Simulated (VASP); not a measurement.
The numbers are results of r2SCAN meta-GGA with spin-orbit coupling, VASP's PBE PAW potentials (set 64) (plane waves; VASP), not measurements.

VASP ran on this input.

### POSCAR
```
WN
1
    0.0000000000     2.1710321397     2.1710321397
    2.1710321397    -0.0000000000     2.1710321397
    2.1710321397     2.1710321397     0.0000000000
N W
1 1
Direct
  0.5000000000   0.5000000000   0.5000000000
  0.0000000000   0.0000000000   0.0000000000
```

File KPOINTS_OPT:
```
k-points along high-symmetry lines
8
Line-mode
Reciprocal
  0.000000   0.000000   0.000000 ! GAMMA
  0.500000   0.000000   0.500000 ! X

  0.500000   0.000000   0.500000 ! X
  0.625000   0.250000   0.625000 ! U

  0.375000   0.375000   0.750000 ! K
  0.000000   0.000000   0.000000 ! GAMMA

  0.000000   0.000000   0.000000 ! GAMMA
  0.500000   0.500000   0.500000 ! L

  0.500000   0.500000   0.500000 ! L
  0.500000   0.250000   0.750000 ! W

  0.500000   0.250000   0.750000 ! W
  0.500000   0.000000   0.500000 ! X
```

**INCAR**
```
MAGMOM  =  6*0
SIGMA  =  0.05   ! width (eV)
LCHARG  =  .FALSE.
METAGGA  =  R2SCAN
SYSTEM  =  WN
PREC  =  Accurate
NELM  =  100   ! most electronic steps
LSORBIT  =  .TRUE.
LWAVE  =  .FALSE.
ENCUT  =  520   ! plane-wave cut-off (eV)
LMAXMIX  =  6
LREAL  =  .FALSE.
EDIFF  =  1E-6   ! SCF stop (eV)
LMIXTAU  =  .TRUE.
GGA_COMPAT  =  .FALSE.
LASPH  =  .TRUE.
ISMEAR  =  0   ! Gaussian
ALGO  =  Normal   ! blocked Davidson
```

**KPOINTS**
```
Automatic mesh
0
Gamma
13 13 13
0 0 0
```

POTCAR, in this order: N W_sv (PBE.64 set). Program: vasp_ncl.

**Question.** What will the output report for the number of irreducible k-points (NKPTS), number of bands (NBANDS), largest plane-wave count, number of space-group operations, FFT grid (NGX, NGY, NGZ)?

**Answer.** 
The number of irreducible k-points (NKPTS) is 84. The number of bands (NBANDS) is 26 and the largest plane-wave count is 1122. The number of space-group operations comes out as 48 and the FFT grid (NGX, NGY, NGZ) is 24 × 24 × 24.

The structure comes from a measured WN entry (Fm-3m) of the Crystallography Open Database, whose conditions weren't checked. It was relaxed first, which changed the volume by +16 %. VASP warned that the highest band is occupied, so more bands are needed.
